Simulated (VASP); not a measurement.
OSZICAR of a VASP run on SiO$_{2}$ (rutile):

File OSZICAR:
```
       N       E                     dE             d eps       ncg     rms          rms(c)
DAV:   1     0.174109264374E+03    0.17411E+03   -0.21345E+04  2008   0.186E+03
DAV:   2    -0.647631231720E+02   -0.23887E+03   -0.22940E+03  2652   0.371E+02
DAV:   3    -0.721363086290E+02   -0.73732E+01   -0.73549E+01  2400   0.683E+01
DAV:   4    -0.721884041302E+02   -0.52096E-01   -0.52036E-01  2376   0.641E+00
DAV:   5    -0.721888903793E+02   -0.48625E-03   -0.48618E-03  2308   0.607E-01    0.206E+01
DAV:   6    -0.586314322553E+02    0.13557E+02   -0.10089E+01  2312   0.222E+01    0.118E+01
DAV:   7    -0.582969747859E+02    0.33446E+00   -0.28875E+00  2232   0.169E+01    0.363E+00
DAV:   8    -0.609671569028E+02   -0.26702E+01   -0.11515E+00  2176   0.104E+01    0.200E+00
DAV:   9    -0.577467509807E+02    0.32204E+01   -0.95005E-01  2152   0.790E+00    0.715E-01
DAV:  10    -0.580171636016E+02   -0.27041E+00   -0.60668E-02  2292   0.274E+00    0.392E-01
DAV:  11    -0.581339831614E+02   -0.11682E+00   -0.27587E-02  2148   0.172E+00    0.152E-01
DAV:  12    -0.581538251076E+02   -0.19842E-01   -0.87953E-03  2228   0.114E+00    0.143E-01
DAV:  13    -0.581554477601E+02   -0.16227E-02   -0.12530E-03  2308   0.299E-01    0.418E-02
DAV:  14    -0.581563879987E+02   -0.94024E-03   -0.61562E-04  2204   0.231E-01    0.273E-02
DAV:  15    -0.581564490314E+02   -0.61033E-04   -0.60241E-05  2324   0.851E-02    0.143E-02
DAV:  16    -0.581564389759E+02    0.10056E-04   -0.12593E-05  2192   0.441E-02    0.796E-03
DAV:  17    -0.581564420138E+02   -0.30379E-05   -0.45662E-06  2156   0.275E-02    0.566E-03
DAV:  18    -0.581564440280E+02   -0.20142E-05   -0.36296E-07  1240   0.857E-03    0.134E-03
DAV:  19    -0.581564441402E+02   -0.11222E-06   -0.72825E-08  1128   0.322E-03
   1 F= -.46429034E+02 E0= -.46429034E+02  d E =-.464290E+02
```

### Question
Which electronic solver shows in the log?

### Answer
It is blocked Davidson (ALGO = Normal, or the opening steps of other solvers). The INCAR had ALGO = Normal.

### Question
Can the final energy be trusted as converged?

### Answer
The calculation finished and met its thresholds. It stopped with EDIFF = 1E-6, NELM = 100, NSW = 40 and EDIFFG = -0.02 after 1 ionic step (r2SCAN meta-GGA, plane waves, VASP's PBE PAW potentials (set 64)).

The compound is SiO2 in the rutile structure, stishovite, a high-pressure form. This run is itself under an external pressure of 45 GPa (PSTRESS = 450), so F and E0 in the last line are enthalpies, with the PV term included. The energy without it is -58.156 eV, as in the last electronic step.
